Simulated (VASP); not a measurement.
# Pd18C in VASP: notebook

Pd18C is run at these levels: PBEsol; tasks: single point.

Program: VASP 6.6.1. These are calculated values, not measurements. Logs are shortened: lines on timing, memory, paths and dates and some standing lists are left out, and cuts for length are marked.

### Step 1. The cell of the first run

The cell holds a slab with vacuum, 19 atoms: a = 11.670 Å, b = 5.501 Å, c = 15.751 Å, α = 90.00°, β = 90.00°, γ = 90.00°.

### Step 2. Single point, PBEsol

The input, INCAR:

```
PREC = Accurate
ENCUT = 520
EDIFF = 1E-7
ISMEAR = -1
SIGMA = 0.05
LREAL = Auto
LASPH = T
NELM = 100
ALGO = Normal
ISIF = 2
LWAVE = F
LCHARG = F
GGA = PS
NBANDS = 107
```

The input, KPOINTS:

```
regular mesh
0
Gamma
  1 3 1
```

The input, POSCAR:

```
Pd18C
1.0
   11.6700000000      0.0000000000      0.0000000000
    0.0000000000      5.5012910000      0.0000000000
    0.0000000000      0.0000000000     15.7506450000
Pd C
18 1
Direct
    0.0000000000      0.0000000000      0.0634894634
    0.3333333333      0.0000000000      0.0634894634
    0.6666666667      0.0000000000      0.0634894634
    0.0000000000      0.4999917292      0.0634894634
    0.3333333333      0.4999917292      0.0634894634
    0.6666666667      0.4999917292      0.0634894634
    0.1898714653      0.2246200028      0.1697898721
    0.5085604113      0.2437973196      0.1328453533
    0.8043101971      0.2876415736      0.1662090664
    0.1842245073      0.7535322163      0.1385848008
    0.5045844045      0.7387538670      0.1216521609
    0.8281062554      0.7528232918      0.1521651970
   -0.0011996572     -0.0086343369      0.2298572535
    0.3616366752     -0.0308836599      0.2471962259
    0.6387403599     -0.0242124985      0.2377743896
    0.0241131105      0.4814142717      0.2193307004
    0.3830162811      0.4795238063      0.2476279543
    0.6155869751      0.5061539191      0.2745601847
    0.4932305056      0.7794352271      0.2519325399
```

Potentials or basis: VASP PAW PBE potentials, release 64 (Pd, C).

Launch:

```sh
$ cat potpaw_PBE.64/Pd/POTCAR potpaw_PBE.64/C/POTCAR > POTCAR
$ mpirun -np 1 vasp_std > vasp.out
```

OUTCAR:

```text
PREC = Accurate
   ENCUT = 520
   EDIFF = 1E-7
   ISMEAR = -1
   LREAL = Auto
   LASPH = T
   NELM = 100
   ISIF = 2
   GGA = PS

 ion  position               nearest neighbor table
   1  0.000  0.000  0.063-  13 2.62   4 2.75   4 2.75  12 2.80  10 2.80   7 3.04   9 3.22
   2  0.333  0.000  0.063-  10 2.50  11 2.63   7 2.67   8 2.68   5 2.75   5 2.75  14 2.92
   3  0.667  0.000  0.063-   8 2.53  11 2.55  12 2.71   6 2.75   6 2.75  15 2.77   9 2.78
   4  0.000  0.500  0.063-  16 2.47   1 2.75   1 2.75  12 2.81  10 2.82   9 3.03   7 3.16
   5  0.333  0.500  0.063-  10 2.52  11 2.56   8 2.71   2 2.75   2 2.75   7 2.81  17 2.96
   6  0.667  0.500  0.063-  11 2.48   9 2.56   8 2.57  12 2.73   3 2.75   3 2.75  18 3.38
   7  0.190  0.225  0.170-  16 2.52  10 2.64   2 2.67  14 2.73  13 2.74   5 2.81  17 2.92  10 2.95
                             1 3.04   4 3.16
   8  0.509  0.244  0.133-   3 2.53   6 2.57  17 2.66   2 2.68  15 2.69   5 2.71  11 2.73  11 2.78
                            14 2.91  18 2.94
   9  0.804  0.288  0.166-   6 2.56  12 2.58   3 2.78  15 2.82  16 2.90  12 2.96  13 2.97   4 3.03
                            18 3.03   1 3.22
  10  0.184  0.754  0.139-   2 2.50   5 2.52   7 2.64  16 2.71   1 2.80   4 2.82  13 2.91  14 2.94
                             7 2.95  17 3.26
  11  0.505  0.739  0.122-  19 2.07   6 2.48   3 2.55   5 2.56   2 2.63   8 2.73  15 2.74   8 2.78
                            17 2.83  14 2.88  18 3.02
  12  0.828  0.753  0.152-   9 2.58  13 2.68   3 2.71   6 2.73   1 2.80   4 2.81  15 2.86  16 2.93
                             9 2.96  18 3.42
  13  0.999  0.991  0.230-   1 2.62  12 2.68  16 2.72   7 2.74  16 2.83  10 2.91   9 2.97
  14  0.362  0.969  0.247-  19 1.86  17 2.70   7 2.73  17 2.82  11 2.88   8 2.91   2 2.92  10 2.94
                            15 3.24
  15  0.639  0.976  0.238-  19 2.02  18 2.66   8 2.69  11 2.74   3 2.77   9 2.82  12 2.86  18 2.99
                            14 3.24
  16  0.024  0.481  0.219-   4 2.47   7 2.52  10 2.71  13 2.72  13 2.83   9 2.90  12 2.93
  17  0.383  0.480  0.248-  19 2.09   8 2.66  14 2.70  18 2.75  14 2.82  11 2.83   7 2.92   5 2.96
                            10 3.26
  18  0.616  0.506  0.275-  19 2.10  15 2.66  17 2.75   8 2.94  15 2.99  11 3.02   9 3.03   6 3.38
                            12 3.42
  19  0.493  0.779  0.252-  14 1.86  15 2.02  11 2.07  17 2.09  18 2.10

  LATTYP: Found a simple orthorhombic cell.
 ALAT       =     5.5012910000
 B/A-ratio  =     2.1213202501
 C/A-ratio  =     2.8630815930

  Lattice vectors:

 A1 = (   0.0000000000,  -5.5012910000,   0.0000000000)
 A2 = (  11.6700000000,   0.0000000000,   0.0000000000)
 A3 = (   0.0000000000,   0.0000000000,  15.7506450000)

Analysis of symmetry for initial positions (statically):
=====================================================================
 Subroutine PRICEL returns:
 Original cell was already a primitive cell.

 Routine SETGRP: Setting up the symmetry group for a
 simple orthorhombic supercell.

 Subroutine GETGRP returns: Found  1 space group operations
 (whereof  1 operations were pure point group operations)
 out of a pool of  8 trial point group operations.

The static configuration has the point symmetry C_1 .

Analysis of symmetry for dynamics (positions and initial velocities):
=====================================================================
 Subroutine PRICEL returns:
 Original cell was already a primitive cell.

 Routine SETGRP: Setting up the symmetry group for a
 simple orthorhombic supercell.

 Subroutine GETGRP returns: Found  1 space group operations
 (whereof  1 operations were pure point group operations)
 out of a pool of  8 trial point group operations.

The dynamic configuration has the point symmetry C_1 .

 Subroutine INISYM returns: Found  1 space group operations
 (whereof  1 operations are pure point group operations),
 and found     1 'primitive' translations

----------------------------------------------------------------------------------------

                                     Primitive cell

  volume of cell :    1011.1924

  direct lattice vectors                    reciprocal lattice vectors
    11.670000000  0.000000000  0.000000000     0.085689803  0.000000000  0.000000000
     0.000000000  5.501291000  0.000000000     0.000000000  0.181775514  0.000000000
     0.000000000  0.000000000 15.750645000     0.000000000  0.000000000  0.063489463

  length of vectors
    11.670000000  5.501291000 15.750645000     0.085689803  0.181775514  0.063489463

  position of ions in fractional coordinates (direct lattice)
     0.000000000  0.000000000  0.063489463
     0.333333333  0.000000000  0.063489463
     0.666666667  0.000000000  0.063489463
     0.000000000  0.499991729  0.063489463
     0.333333333  0.499991729  0.063489463
     0.666666667  0.499991729  0.063489463
[... 11 lines left out ...]
     0.615586975  0.506153919  0.274560185
     0.493230506  0.779435227  0.251932540

  ion indices of the primitive-cell ions
   primitive index   ion index
                 1           1
                 2           2
                 3           3
                 4           4
                 5           5
                 6           6
[... 11 lines left out ...]
                18          18
                19          19

----------------------------------------------------------------------------------------

 KPOINTS: regular mesh

Automatic generation of k-mesh.
 Grid dimensions read from file:
 generate k-points for:    1    3    1

 Generating k-lattice:

  Cartesian coordinates                     Fractional coordinates (reciprocal lattice)
     0.085689803  0.000000000  0.000000000     1.000000000  0.000000000  0.000000000
     0.000000000  0.060591838  0.000000000     0.000000000  0.333333333  0.000000000
     0.000000000  0.000000000  0.063489463     0.000000000  0.000000000  1.000000000

  Length of vectors
     0.085689803  0.060591838  0.063489463

  Shift w.r.t. Gamma in fractional coordinates (k-lattice)
     0.000000000  0.000000000  0.000000000

 Subroutine IBZKPT returns following result:
 ===========================================

 Found      2 irreducible k-points:

 Following reciprocal coordinates:
            Coordinates               Weight
  0.000000  0.000000  0.000000      1.000000
  0.000000  0.333333  0.000000      2.000000
   k-points           NKPTS =      2   k-points in BZ     NKDIM =      2   number of bands    NBANDS=    107
   number of dos      NEDOS =    301   number of ions     NIONS =     19
   total plane-waves  NPLWV = 453600
   dimension x,y,z NGX =    90 NGY =   42 NGZ =  120
   dimension x,y,z NGXF=   180 NGYF=   84 NGZF=  240
   ions per type =              18   1
   NGX,Y,Z   is equivalent  to a cutoff of  12.82, 12.69, 12.67 a.u.
   NGXF,Y,Z  is equivalent  to a cutoff of  25.64, 25.38, 25.33 a.u.
 SYSTEM =  unknown system
   PREC   = accura    normal or accurate (medium, high low for compatibility)
   ISTART =      0    job   : 0-new  1-cont  2-samecut
   ICHARG =      2    charge: 1-file 2-atom 10-const
   ISPIN  =      1    spin polarized calculation?
   LNONCOLLINEAR =      F non collinear calculations
   LSORBIT =      F    spin-orbit coupling
   LASPH  =      T    aspherical Exc in radial PAW
   ENCUT  =  520.0 eV  38.22 Ry    6.18 a.u.  21.70 10.23 29.29*2*pi/ulx,y,z
   NELM   =    100;   NELMIN=  2; NELMDL= -5     # of ELM steps
   EDIFF  = 0.1E-06   stopping-criterion for ELM
   LREAL  =      T    real-space projection
   EDIFFG = 0.1E-05   stopping-criterion for IOM
   NSW    =      0    number of steps for IOM
   IBRION =     -1    ionic relax: 0-MD 1-quasi-New 2-CG
   NFREE  =      0    steps in history (QN), initial steepest desc. (CG)
   ISIF   =      2    stress and relaxation
   ISYM   =      2    0-nonsym 1-usesym 2-fastsym
   POTIM  = 0.5000    time-step for ionic-motion
   TEBEG  =    0.0;   TEEND  =   0.0 temperature during run
   PSTRESS=    0.0 pullay stress
   NELECT =     184.0000    total number of electrons
   NUPDOWN=      -1.0000    fix difference up-down
   EMIN   =  10.00;   EMAX   =-10.00  energy-range for DOS
   EFERMI =   0.00;   METHOD = LEGACY
   ISMEAR =    -1;   SIGMA  =   0.05  broadening in eV -4-tet -1-fermi 0-gaus
   EFERMI_NEDOS =   21; number of points for ismear=-14 and -15
   IALGO  =     38    algorithm
   IMIX   =      4    mixing-type and parameters
     AMIX     =   0.40;   BMIX     =  1.00
     AMIX_MAG =   1.60;   BMIX_MAG =  1.00
  volume/ion in A,a.u.               =      53.22       359.15
  Fermi-wavevector in a.u.,A,eV,Ry     =   0.927690  1.753080 11.709290  0.860609
  Thomas-Fermi vector in A             =   2.053787
   LORBIT       =      0    0 simple, 1 ext, 2 COOP (PROOUT), +10 PAW based schemes
   GGA     = PS    functional components
   LHFCALC =     F    Hartree Fock is set to
   AEXX    =    0.0000 exact exchange contribution
   IVDW    =     0    specifies the selected vdW correction
   LEPSILON=     F    determine dielectric tensor
   LRPA    =     F    only Hartree local field effects (RPA)
 non-spin polarized calculation
  energy-cutoff  :      520.00
  volume of cell :     1011.19
 maximum number of plane-waves:     27272
 NGX is ok and might be reduce to    90
   NGX = 43   NGY = 21   NGZ = 59

 number of electron     184.0000039 magnetization

 Free energy of the ion-electron system (eV)
  ---------------------------------------------------
  ext. energy  EPLUGINS =         0.00000000
  ---------------------------------------------------
  free energy    TOTEN  =       -99.17841404 eV

  energy without entropy =      -98.87513299  energy(sigma->0) =      -99.02677351

 E-fermi :  -0.9945     XC(G=0):  -4.7694

 val. band max:       -1.0053892808   @ k =   0.0000   0.0000   0.0000
 cond. band min:      -0.9855902522   @ k =   0.0000   0.0000   0.0000
 fundamental gap:      0.0197990286
 Fermi energy:        -0.9945176133

 k-point     1 :       0.0000    0.0000    0.0000
  band No.  band energies     occupation
      1     -12.7607      2.00000
      2      -7.1658      2.00000
      3      -6.7606      2.00000
      4      -6.5229      2.00000
      5      -6.2740      2.00000
      6      -5.9387      2.00000
[... 96 lines left out ...]
    103       1.6861      0.00000
    104       1.8061      0.00000

 k-point     2 :       0.0000    0.3333    0.0000
  band No.  band energies     occupation
      1     -12.7306      2.00000
      2      -6.9837      2.00000
      3      -6.7637      2.00000
      4      -6.2485      2.00000
      5      -5.8680      2.00000
      6      -5.5255      2.00000
[... 96 lines left out ...]
    103       1.1326      0.00000
    104       1.5610      0.00000
 [bands above 104 left out]

------------------------ aborting loop because EDIFF is reached ----------------------------------------

  FORCE on cell =-STRESS in cart. coord.  units (eV):
  Direction    XX          YY          ZZ          XY          YZ          ZX
  --------------------------------------------------------------------------------------
  -------------------------------------------------------------------------------------
  Total      -17.6700952    -16.4849774     -7.5541231     -2.1712758     -0.2668147     -2.1688753
  in kB      -27.9972679    -26.1195158    -11.9690815     -3.4402638     -0.4227528     -3.4364605
  external PRESSURE =     -22.0286217 kB  Pullay stress =       0.0000000 kB

 VOLUME and BASIS-vectors are now :
 -----------------------------------------------------------------------------
  energy-cutoff  :      520.00
  volume of cell :     1011.19
      direct lattice vectors                 reciprocal lattice vectors
    11.670000000  0.000000000  0.000000000     0.085689803  0.000000000  0.000000000
     0.000000000  5.501291000  0.000000000     0.000000000  0.181775514  0.000000000
     0.000000000  0.000000000 15.750645000     0.000000000  0.000000000  0.063489463

 POSITION                                       TOTAL-FORCE (eV/Angst)
 -----------------------------------------------------------------------------------
      0.00000      0.00000      1.00000        -0.017540      0.211043      1.007208
      3.89000      0.00000      1.00000         0.170185      0.679481      0.024843
      7.78000      0.00000      1.00000         1.095277      0.158035     -0.187183
      0.00000      2.75060      1.00000        -0.114511     -0.131932      0.245803
      3.89000      2.75060      1.00000        -0.113661     -0.851796      0.136618
      7.78000      2.75060      1.00000         0.958886     -0.147831     -0.099814
[... 11 lines left out ...]
      7.18390      2.78450      4.32450        -0.505860     -0.007244     -1.173811
      5.75600      4.28790      3.96810         1.509253     -1.354245     -0.115997
 -----------------------------------------------------------------------------------
    total drift:                                0.003729      0.000136      0.005700

  FREE ENERGIE OF THE ION-ELECTRON SYSTEM (eV)
  ---------------------------------------------------
  free  energy   TOTEN  =       -99.1784140357 eV

  energy  without entropy=      -98.8751329884  energy(sigma->0) =      -99.02677351
```

Run time: 17 min. Hardware: 1 thread of Intel Xeon 6975P-C (Granite Rapids), shared host; peak memory 0.91 GiB.

Results:

```yaml
Free_energy: -99.1784 eV
Largest_force: 2.031 eV/Å
Band_gap_on_the_k_mesh: zero (bands 92 and 93 overlap by 0.21 eV)
```

Forces in eV/Å, atoms in the order of the input:
```
Pd  -0.018  0.211  1.007
Pd   0.170  0.679  0.025
Pd   1.095  0.158 -0.187
Pd  -0.115 -0.132  0.246
Pd  -0.114 -0.852  0.137
Pd   0.959 -0.148 -0.100
Pd   0.419  0.278 -0.465
Pd  -0.729  0.223  0.157
Pd   0.620 -0.958  0.271
Pd  -1.064 -0.394  0.829
Pd  -0.750  0.354  1.109
Pd   0.032  0.420  0.026
Pd   0.155  0.054 -0.888
Pd  -0.431  0.793 -0.657
Pd  -0.137  0.147 -0.027
Pd  -0.968  0.439  0.309
Pd  -0.129  0.088 -0.501
Pd  -0.506 -0.007 -1.174
C    1.509 -1.354 -0.116
```

Caveat: the k points lie up to 0.54 Å⁻¹ apart; the atoms stand as in a frame of molecular dynamics; there is no dipole correction, which matters where the two faces differ; the PAW data sets were made with another functional, which shifts forces and pressure a little.

### Step 3. Single point, PBEsol

The input, INCAR:

```
SYSTEM = Pd18C
PREC = Accurate ; ENCUT = 520
EDIFF = 1E-6 ; ISMEAR = -1
SIGMA = 0.05 ; LREAL = Auto
LASPH = .True. ; NELM = 80
ALGO = Normal ; ISIF = 2
LWAVE = .False. ; LCHARG = .False.
GGA = PS ; NBANDS = 107
```

The input, KPOINTS:

```
Automatic mesh
0
Gamma
  1 3 1
  0 0 0
```

The input, POSCAR:

```
Pd18C
1.0
   11.6700000000      0.0000000000      0.0000000000
    0.0000000000      5.5012910000      0.0000000000
    0.0000000000      0.0000000000     15.7506450000
Pd C
18 1
Direct
    0.0000000000      0.0000000000      0.0634894634
    0.3333333333      0.0000000000      0.0634894634
    0.6666666667      0.0000000000      0.0634894634
    0.0000000000      0.4999917292      0.0634894634
    0.3333333333      0.4999917292      0.0634894634
    0.6666666667      0.4999917292      0.0634894634
    0.1965895458      0.2677007997      0.1677645582
    0.4989288775      0.2361809255      0.1341849810
    0.8165295630      0.2742265406      0.1808878303
    0.1665295630      0.7389538201      0.1486161360
    0.5021336761      0.7166681421      0.1447178830
    0.8264695801      0.7682378554      0.1519937755
    0.0043530420     -0.0215949311      0.2191402320
    0.3569837189     -0.0114882125      0.2296286914
    0.6588860326     -0.0369549620      0.2395965372
    0.0131276778      0.4843226799      0.2438757270
    0.3608397601      0.4920844943      0.2607639243
    0.6142673522      0.4840136615      0.2701603649
    0.5096572408      0.7395536793      0.2739760816
```

Potentials or basis: VASP PAW PBE potentials, release 64 (Pd, C).

Launch:

```sh
$ cat potpaw_PBE.64/Pd/POTCAR potpaw_PBE.64/C/POTCAR > POTCAR
$ mpirun -np 1 vasp_std > vasp.out
```

It took 12 min on 1 thread of Intel Xeon 6975P-C (Granite Rapids), shared host; peak memory 0.91 GiB.

It converged, with:

```
Free energy            : -98.5379 eV
Largest force          : 1.872 eV/Å
Band gap on the k mesh : zero (bands 92 and 93 overlap by 0.13 eV)
```

Forces in eV/Å, atoms in the order of the input:
```
Pd  -0.055  0.362 -0.096
Pd  -0.467 -0.227 -0.171
Pd   0.246  0.153  0.492
Pd  -0.156 -0.185  1.440
Pd  -0.142 -0.005  0.505
Pd   0.491 -0.306  0.840
Pd  -0.961 -0.603 -0.188
Pd   0.591  0.195  0.150
Pd   0.107  0.083 -0.613
Pd   0.755  0.180 -0.055
Pd   0.037  0.913 -0.034
Pd   0.277 -0.755 -0.200
Pd  -0.015  0.928  0.894
Pd   0.379 -0.738  0.938
Pd  -1.257 -0.069  0.049
Pd  -0.332 -0.120 -1.428
Pd   0.968  0.680 -0.560
Pd   0.558 -0.958 -0.470
C   -1.024  0.472 -1.494
```

Levels at points of the mesh, in eV from the Fermi level:
```tsv
k point	band 87	band 88	band 89	band 90	band 91	band 92	band 93	band 94	band 95	band 96
(0.00, 0.00, 0.00)	-0.09	-0.06	-0.02	0.03	0.05	0.07	0.11	0.13	0.23	0.42
```

Caveat: the k points lie up to 0.54 Å⁻¹ apart; the atoms stand as in a frame of molecular dynamics; there is no dipole correction, which matters where the two faces differ; the PAW data sets were made with another functional, which shifts forces and pressure a little.

The gap in the log of VASP goes by the Fermi energy; the results here count the filled bands.